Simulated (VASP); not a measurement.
All values below come from LDA (Ceperley-Alder, Perdew-Zunger), VASP's LDA PAW potentials (set 64) (plane waves; VASP).

VASP ran on this input.

File KPOINTS:
```
Automatic mesh
0
Gamma
 2 2 2
```

**INCAR**
```
SYSTEM = Bi2Se3
PREC = Accurate; ENCUT = 150; LREAL = Auto
LASPH = T
EDIFF = 1E-6; NELM = 100; ALGO = Normal
LMAXMIX = 4
ISMEAR = 1; SIGMA = 0.5
ISIF = 2
LWAVE = F; LCHARG = F
```

POSCAR:
```
Bi2Se3
1
   12.2961880000     0.0000000000     0.0000000000
    0.0000000000     4.1590200000     0.0000000000
    0.0000000000     0.0000000000    11.6676730000
Bi Se
8 12
Direct
  0.8492100000   0.2500000000   0.9621300000
  0.1507900000   0.7500000000   0.0378700000
  0.6507900000   0.7500000000   0.4621300000
  0.3492100000   0.2500000000   0.5378700000
  0.5187900000   0.2500000000   0.1705200000
  0.4812100000   0.7500000000   0.8294800000
  0.9812100000   0.7500000000   0.6705200000
  0.0187900000   0.2500000000   0.3294800000
  0.7118300000   0.2500000000   0.3047600000
  0.2881700000   0.7500000000   0.6952400000
  0.7881700000   0.7500000000   0.8047600000
  0.2118300000   0.2500000000   0.1952400000
  0.3751100000   0.2500000000   0.9479600000
  0.6248900000   0.7500000000   0.0520400000
  0.1248900000   0.7500000000   0.4479600000
  0.8751100000   0.2500000000   0.5520400000
  0.0525000000   0.2500000000   0.8671000000
  0.9475000000   0.7500000000   0.1329000000
  0.4475000000   0.7500000000   0.3671000000
  0.5525000000   0.2500000000   0.6329000000
```

POTCAR, in this order: Bi_d Se (LDA.64 set). Program: vasp_std.

What VASP printed:

File OSZICAR:
```
       N       E                     dE             d eps       ncg     rms          rms(c)
DAV:   1     0.935591173638E+03    0.93559E+03   -0.52315E+04  2432   0.593E+02
DAV:   2     0.149340221750E+02   -0.92066E+03   -0.89075E+03  2168   0.221E+02
DAV:   3    -0.489223698506E+02   -0.63856E+02   -0.62991E+02  2032   0.542E+01
DAV:   4    -0.505662323006E+02   -0.16439E+01   -0.16335E+01  2240   0.795E+00
DAV:   5    -0.505959934720E+02   -0.29761E-01   -0.29725E-01  2069   0.105E+00    0.202E+01
DAV:   6    -0.428262307205E+02    0.77698E+01   -0.16099E+01  2116   0.136E+01    0.118E+01
DAV:   7    -0.422705496272E+02    0.55568E+00   -0.50645E+00  2008   0.658E+00    0.376E+00
DAV:   8    -0.422561383634E+02    0.14411E-01   -0.21716E-01  2082   0.133E+00    0.117E+00
DAV:   9    -0.422546719713E+02    0.14664E-02   -0.24900E-02  2088   0.402E-01    0.372E-01
DAV:  10    -0.422530013783E+02    0.16706E-02   -0.79128E-03  2045   0.282E-01    0.139E-01
DAV:  11    -0.422529900056E+02    0.11373E-04   -0.57892E-04  2216   0.869E-02    0.664E-02
DAV:  12    -0.422529986190E+02   -0.86134E-05   -0.76267E-05  2005   0.215E-02    0.347E-02
DAV:  13    -0.422530037247E+02   -0.51056E-05   -0.89606E-06  1760   0.872E-03    0.930E-03
DAV:  14    -0.422530035157E+02    0.20898E-06   -0.24816E-06  1272   0.579E-03
   1 F= -.42253004E+02 E0= -.42364751E+02  d E =0.335242E+00
```

**OUTCAR**
```
------------------------ aborting loop because EDIFF is reached ----------------------------------------
  FORCE on cell =-STRESS in cart. coord.  units (eV):
  Direction    XX          YY          ZZ          XY          YZ          ZX
  --------------------------------------------------------------------------------------
  Total     -544.5849671   -524.7054967   -547.7659060      0.0000000      0.0000000      0.0000000
  in kB    -1462.2797934  -1408.9008909  -1470.8210184      0.0000000      0.0000000      0.0000000
  external PRESSURE =   -1447.3339009 kB  Pullay stress =       0.0000000 kB
  volume of cell :      596.69
      direct lattice vectors                 reciprocal lattice vectors
    12.296188000  0.000000000  0.000000000     0.081326017  0.000000000  0.000000000
     0.000000000  4.159020000  0.000000000     0.000000000  0.240441258  0.000000000
     0.000000000  0.000000000 11.667673000     0.000000000  0.000000000  0.085706893
 POSITION                                       TOTAL-FORCE (eV/Angst)
 -----------------------------------------------------------------------------------
     10.44205      1.03975     11.22582         0.431292      0.000000     -0.364158
      1.85414      3.11926      0.44185        -0.431292     -0.000000      0.364158
      8.00224      3.11926      5.39198        -0.431292      0.000000     -0.364158
      4.29395      1.03975      6.27569         0.431292     -0.000000      0.364158
      6.37914      1.03975      1.98957         0.365043      0.000000      0.285826
      5.91705      3.11926      9.67810        -0.365043     -0.000000     -0.285826
     12.06514      3.11926      7.82341        -0.365043     -0.000000      0.285826
      0.23105      1.03975      3.84426         0.365043      0.000000     -0.285826
      8.75280      1.03975      3.55584        -0.204002     -0.000000      0.331330
      3.54339      3.11926      8.11183         0.204002     -0.000000     -0.331330
      9.69149      3.11926      9.38968         0.204002      0.000000      0.331330
      2.60470      1.03975      2.27800        -0.204002      0.000000     -0.331330
      4.61242      1.03975     11.06049         0.260693      0.000000     -0.157648
      7.68376      3.11926      0.60719        -0.260693      0.000000      0.157648
      1.53567      3.11926      5.22665        -0.260693     -0.000000     -0.157648
     10.76052      1.03975      6.44102         0.260693     -0.000000      0.157648
      0.64555      1.03975     10.11704        -0.130159      0.000000      0.040870
     11.65064      3.11926      1.55063         0.130159      0.000000     -0.040870
      5.50254      3.11926      4.28320         0.130159      0.000000      0.040870
      6.79364      1.03975      7.38447        -0.130159     -0.000000     -0.040870
 -----------------------------------------------------------------------------------
    total drift:                                0.000000     -0.000000      0.000000
  FREE ENERGIE OF THE ION-ELECTRON SYSTEM (eV)
  ---------------------------------------------------
  free  energy   TOTEN  =       -42.2530035157 eV

  energy  without entropy=      -42.5882452116  energy(sigma->0) =      -42.36475075
```
(Selected blocks of OUTCAR.)

OUTCAR:
```
 val. band max:        3.8443596572   @ k =   0.5000   0.0000   0.0000

 cond. band min:       4.8534411457   @ k =   0.5000   0.0000   0.5000


 Fermi energy:         3.9828789297

 k-point     1 :       0.0000    0.0000    0.0000
  band No.  band energies     occupation
      1     -19.4507      2.00000
      2     -19.4369      2.00000
      3     -19.4241      2.00000
      4     -19.3833      2.00000
      5     -19.3154      2.00000
      6     -19.3126      2.00000
      7     -19.2885      2.00000
      8     -19.2867      2.00000
      9     -19.2667      2.00000
     10     -19.2417      2.00000
     11     -19.2416      2.00000
     12     -19.2348      2.00000
     13     -19.2294      2.00000
     14     -19.2264      2.00000
     15     -19.2108      2.00000
     16     -19.1825      2.00000
     17     -19.1784      2.00000
     18     -19.1601      2.00000
     19     -19.1501      2.00000
     20     -19.1308      2.00000
     21     -19.1041      2.00000
     22     -19.0930      2.00000
     23     -19.0811      2.00000
     24     -19.0733      2.00000
     25     -19.0516      2.00000
     26     -19.0364      2.00000
     27     -19.0340      2.00000
     28     -19.0211      2.00000
     29     -19.0027      2.00000
     30     -18.9883      2.00000
     31     -18.9878      2.00000
     32     -18.9742      2.00000
     33     -18.9429      2.00000
     34     -18.9321      2.00000
     35     -18.9163      2.00000
     36     -18.9051      2.00000
     37     -18.8965      2.00000
     38     -18.8717      2.00000
     39     -18.8479      2.00000
     40     -18.8256      2.00000
     41     -10.0331      2.00000
     42      -9.7466      2.00000
     43      -9.3638      2.00000
     44      -9.2713      2.00000
     45      -9.2691      2.00000
     46      -8.9817      2.00000
     47      -8.5306      2.00000
     48      -8.2143      2.00000
     49      -8.1818      2.00000
     50      -8.0427      2.00000
     51      -7.9522      2.00000
...
```

The cut-off of 150 eV is far too low for these potentials. The huge negative pressure is mostly Pulay stress, an artefact of the small basis and not a property of the crystal, and it would pull relaxed volumes low. The total energy and forces aren't converged in the cut-off either. The Methfessel-Paxton smearing of 0.5 eV is also far too broad for a crystal with a gap of about 1 eV on this mesh: the difference of 0.34 eV between the free energy and the energy without entropy is an artefact of it.  Unless said otherwise, spin-orbit coupling is left out, though it shifts the bands of the heavy elements here.

The structure is an orthorhombic (Pnma) form of Bi2Se3 from a computed database, not the usual rhombohedral layered phase. The cell was not relaxed at this level. The k-mesh is coarse (spacing up to 0.76 per Å, 2π included), so the numbers may not be converged in it. The run is one of a series of settings (ENCUT = 150, ISMEAR = 1, SIGMA = 0.5, KPOINTS 2×2×2 Γ-centred mesh against the base run), some of them coarse on purpose.
